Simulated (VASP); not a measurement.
VASP runs on Bi (a7) share one base input (PBE GGA, plane waves, VASP's PBE PAW potentials (set 64)) and change the settings named in each case.

**INCAR**
```
# general
SYSTEM  = Bi
PREC    = Accurate
ENCUT   = 400   # plane-wave cut-off (eV)
LREAL   = .FALSE.   # projection in real space or not
LASPH   = .TRUE.   # aspherical one-centre terms

# electronic loop
EDIFF   = 1E-6
NELM    = 100
ALGO    = Normal
LMAXMIX = 4

# smearing
ISMEAR  = 1
SIGMA   = 0.1   # width (eV)

# functional
GGA     = PE

# ions
ISIF    = 2   # forces and stress, cell fixed

# output
LWAVE   = .FALSE.
LCHARG  = .FALSE.
```

POSCAR:
```
Bi
1
    4.2491360000    -2.3205000000     0.0000000000
    4.2491360000     2.3205000000     0.0000000000
    2.9818850000     0.0000000000     3.8142160000
Bi
2
Direct
  0.2340000000   0.2340000000   0.2340000000
  0.7660000000   0.7660000000   0.7660000000
```

**KPOINTS**
```
kpoints
0
G
9 9 9
0 0 0
```

POTCAR, in this order: Bi_d (PBE.64 set). Program: vasp_std.

```csv
change,irreducible k-points
base run,85
ISYM = 0,365
ISYM = 1,85
SYMPREC = 1E-3,85
```

The compound is Bi in the a7 structure. The cell was not relaxed at this level, forces remain on its atoms.
